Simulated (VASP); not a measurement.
Level of theory: PBE GGA, VASP's PBE PAW potentials (set 64) (plane waves; VASP).

VASP input:

### KPOINTS
```
Automatic mesh
0
Gamma
3 3 3
0 0 0
```

INCAR:
```
SYSTEM=SbW
ALGO=Normal   # blocked Davidson
EDIFF=1E-6
LREAL=F   # projection in real space or not
NELM=100   # most electronic steps
LCHARG=F
GGA=PE   # PBE
ISIF=2   # forces and stress, cell fixed
LASPH=T
ISMEAR=-1
ENCUT=300
LWAVE=F
PREC=Accurate
LMAXMIX=6   # l cut-off of mixed one-centre charges
SIGMA=0.1   # width (eV)
```

POSCAR:
```
SbW
1
    2.5435400000    -6.7213950000     0.0000000000
    2.5435400000     6.7213950000     0.0000000000
    0.0000000000     0.0000000000     5.0126070000
Sb W
2 2
Direct
  0.5640000000   0.4360000000   0.2500000000
  0.4360000000   0.5640000000   0.7500000000
  0.8547500000   0.1452500000   0.2500000000
  0.1452500000   0.8547500000   0.7500000000
```

POTCAR, in this order: Sb W_sv (PBE.64 set). Program: vasp_std.

The resulting files:

### OUTCAR
```
 ion  position               nearest neighbor table
   1  0.564  0.436  0.250-   2 3.04   2 3.04
   2  0.436  0.564  0.750-   1 3.04   1 3.04
   3  0.855  0.145  0.250-
   4  0.145  0.855  0.750-
  LATTYP: Found a base centered orthorhombic cell.
 ALAT       =     5.0870800000
 B/A-ratio  =     2.6425356000
 C/A-ratio  =     0.9853603639
 Subroutine PRICEL returns:
 Original cell was already a primitive cell.
 Subroutine GETGRP returns: Found  8 space group operations
The static configuration has the point symmetry C_2h.
 The point group associated with its full space group is D_2h.
The dynamic configuration has the point symmetry C_2h.
 Subroutine INISYM returns: Found  8 space group operations
 Subroutine IBZKPT returns following result:
 Found      8 irreducible k-points:

 Following reciprocal coordinates:
            Coordinates               Weight
  0.000000  0.000000  0.000000      1.000000
  0.333333  0.000000  0.000000      4.000000
  0.333333  0.333333  0.000000      2.000000
 -0.333333  0.333333  0.000000      2.000000
  0.000000  0.000000  0.333333      2.000000
  0.333333  0.000000  0.333333      8.000000
  0.333333  0.333333  0.333333      4.000000
 -0.333333  0.333333  0.333333      4.000000
   k-points           NKPTS =      8   k-points in BZ     NKDIM =      8   number of bands    NBANDS=     23
   number of dos      NEDOS =    301   number of ions     NIONS =      4
   total plane-waves  NPLWV =  49392
   dimension x,y,z NGX =    42 NGY =   42 NGZ =   28
   dimension x,y,z NGXF=    84 NGYF=   84 NGZF=   56
   ions per type =               2   2
   PREC   = accura    normal or accurate (medium, high low for compatibility)
   ISTART =      0    job   : 0-new  1-cont  2-samecut
   ICHARG =      2    charge: 1-file 2-atom 10-const
   ISPIN  =      1    spin polarized calculation?
   LNONCOLLINEAR =      F non collinear calculations
...
```

File OSZICAR:
```
       N       E                     dE             d eps       ncg     rms          rms(c)
DAV:   1     0.238597016385E+03    0.23860E+03   -0.16465E+04   448   0.962E+02
DAV:   2    -0.587676730637E+01   -0.24447E+03   -0.24173E+03   432   0.294E+02
DAV:   3    -0.197283670922E+02   -0.13852E+02   -0.13645E+02   480   0.631E+01
DAV:   4    -0.206265448125E+02   -0.89818E+00   -0.88451E+00   601   0.132E+01
DAV:   5    -0.206904599142E+02   -0.63915E-01   -0.60696E-01   456   0.260E+00    0.891E+00
DAV:   6    -0.202237835094E+02    0.46668E+00   -0.67528E+01   525   0.234E+01    0.832E+00
DAV:   7    -0.180420096084E+02    0.21818E+01   -0.19615E+01   503   0.125E+01    0.194E+00
DAV:   8    -0.180354428910E+02    0.65667E-02   -0.93346E-01   467   0.356E+00    0.703E-01
DAV:   9    -0.180413617012E+02   -0.59188E-02   -0.89192E-02   539   0.887E-01    0.506E-01
DAV:  10    -0.180431155066E+02   -0.17538E-02   -0.16063E-02   561   0.333E-01    0.253E-01
DAV:  11    -0.180441846788E+02   -0.10692E-02   -0.74809E-03   547   0.270E-01    0.438E-02
DAV:  12    -0.180447475883E+02   -0.56291E-03   -0.59059E-03   625   0.704E-02    0.230E-02
DAV:  13    -0.180449730870E+02   -0.22550E-03   -0.22049E-03   492   0.353E-02    0.131E-02
DAV:  14    -0.180450642378E+02   -0.91151E-04   -0.87275E-04   491   0.217E-02    0.383E-03
DAV:  15    -0.180451139031E+02   -0.49665E-04   -0.49641E-04   324   0.986E-03    0.231E-03
DAV:  16    -0.180451469390E+02   -0.33036E-04   -0.32895E-04   363   0.682E-03    0.145E-03
DAV:  17    -0.180451688196E+02   -0.21881E-04   -0.21692E-04   303   0.438E-03    0.209E-03
DAV:  18    -0.180451903365E+02   -0.21517E-04   -0.21242E-04   289   0.313E-03    0.259E-03
DAV:  19    -0.180452043201E+02   -0.13984E-04   -0.13853E-04   254   0.288E-03    0.231E-03
DAV:  20    -0.180452290053E+02   -0.24685E-04   -0.24212E-04   247   0.136E-03    0.407E-03
DAV:  21    -0.180452456840E+02   -0.16679E-04   -0.16467E-04   233   0.200E-03    0.438E-03
DAV:  22    -0.180452550418E+02   -0.93578E-05   -0.92952E-05   233   0.766E-04    0.504E-03
DAV:  23    -0.180452645403E+02   -0.94984E-05   -0.94366E-05   226   0.856E-04    0.548E-03
DAV:  24    -0.180452724772E+02   -0.79370E-05   -0.78940E-05   226   0.791E-04    0.600E-03
DAV:  25    -0.180452805316E+02   -0.80544E-05   -0.80066E-05   226   0.713E-04    0.654E-03
DAV:  26    -0.180452837618E+02   -0.32301E-05   -0.32324E-05   205   0.743E-04    0.658E-03
DAV:  27    -0.180452890261E+02   -0.52643E-05   -0.52461E-05   226   0.316E-04    0.703E-03
DAV:  28    -0.180452940559E+02   -0.50298E-05   -0.50173E-05   226   0.420E-04    0.727E-03
DAV:  29    -0.180452953835E+02   -0.13276E-05   -0.13316E-05   205   0.387E-04    0.731E-03
DAV:  30    -0.180452982935E+02   -0.29100E-05   -0.29077E-05   205   0.216E-04    0.752E-03
DAV:  31    -0.180453000281E+02   -0.17346E-05   -0.17367E-05   205   0.336E-04    0.757E-03
DAV:  32    -0.180453006258E+02   -0.59774E-06   -0.59949E-06   205   0.174E-04
   1 F= -.18045301E+02 E0= -.17755223E+02  d E =-.580155E+00
```

File OUTCAR:
```
------------------------ aborting loop because EDIFF is reached ----------------------------------------
  FORCE on cell =-STRESS in cart. coord.  units (eV):
  Direction    XX          YY          ZZ          XY          YZ          ZX
  --------------------------------------------------------------------------------------
  Total      -15.8418458    -14.1415022    -13.0176240      0.0000000     -0.0000000      0.0000000
  in kB     -148.0896549   -132.1948346   -121.6888155      0.0000000     -0.0000000      0.0000000
  external PRESSURE =    -133.9911016 kB  Pullay stress =       0.0000000 kB
  volume of cell :      171.39
      direct lattice vectors                 reciprocal lattice vectors
     2.543540000 -6.721395000  0.000000000     0.196576425 -0.074389319  0.000000000
     2.543540000  6.721395000  0.000000000     0.196576425  0.074389319  0.000000000
     0.000000000  0.000000000  5.012607000     0.000000000  0.000000000  0.199496988
 POSITION                                       TOTAL-FORCE (eV/Angst)
 -----------------------------------------------------------------------------------
      2.54354     -0.86034      1.25315         0.000000     -0.871367      0.000000
      2.54354      0.86034      3.75946         0.000000      0.871367      0.000000
      2.54354     -4.76883      1.25315         0.000000     -0.435142     -0.000000
      2.54354      4.76883      3.75946         0.000000      0.435142      0.000000
 -----------------------------------------------------------------------------------
    total drift:                               -0.000000     -0.000000     -0.000000
  FREE ENERGIE OF THE ION-ELECTRON SYSTEM (eV)
  ---------------------------------------------------
  free  energy   TOTEN  =       -18.0453006258 eV

  energy  without entropy=      -17.4651454774  energy(sigma->0) =      -17.75522305
```
(Selected blocks of OUTCAR.)

**OUTCAR**
```
 val. band max:        2.6430807289   @ k =  -0.3333   0.3333   0.3333

 cond. band min:       2.6603488852   @ k =   0.3333   0.0000   0.0000


 Fermi energy:         2.6573758086

 k-point     1 :       0.0000    0.0000    0.0000
  band No.  band energies     occupation
      1     -72.0611      2.00000
      2     -72.0607      2.00000
      3     -36.1746      2.00000
      4     -36.1736      2.00000
      5     -36.1599      2.00000
      6     -36.1595      2.00000
      7     -36.1591      2.00000
      8     -36.1577      2.00000
      9      -7.5891      2.00000
     10      -4.5998      2.00000
     11      -0.1027      2.00000
     12       0.0272      2.00000
     13       0.5912      2.00000
     14       0.9043      2.00000
     15       2.2189      1.97537
     16       2.2878      1.95155
     17       2.4431      1.78996
     18       2.4437      1.78880
     19       2.4963      1.66704
     20       2.5320      1.55594
     21       2.6753      0.91045
     22       2.8579      0.23726
     23       2.8632      0.22648

 k-point     2 :       0.3333    0.0000    0.0000
  band No.  band energies     occupation
      1     -72.0611      2.00000
      2     -72.0607      2.00000
      3     -36.1744      2.00000
      4     -36.1738      2.00000
      5     -36.1600      2.00000
      6     -36.1599      2.00000
      7     -36.1588      2.00000
      8     -36.1579      2.00000
      9      -7.4673      2.00000
     10      -4.5135      2.00000
     11      -0.9965      2.00000
     12      -0.1348      2.00000
     13       0.5744      2.00000
     14       1.3273      2.00000
     15       1.5037      1.99998
     16       2.0976      1.99262
     17       2.3785      1.88412
     18       2.3955      1.86413
     19       2.5838      1.35212
     20       2.6603      0.98514
     21       2.8268      0.31049
     22       2.9572      0.09497
     23       2.9950      0.06607

 k-point     3 :       0.3333    0.3333    0.0000
...
```

At this cut-off the stress carries a Pulay error, which pulls relaxed volumes low. Unless said otherwise, spin-orbit coupling is left out, though it shifts the bands of the heavy elements here.

The structure was generated: SbW was put into an ordered model structure, which need not be its known phase. The cell was not relaxed at this level. The k-mesh is coarse (spacing up to 0.44 per Å, 2π included), so the numbers may not be converged in it. VASP warned that the highest band is occupied, so more bands are needed.
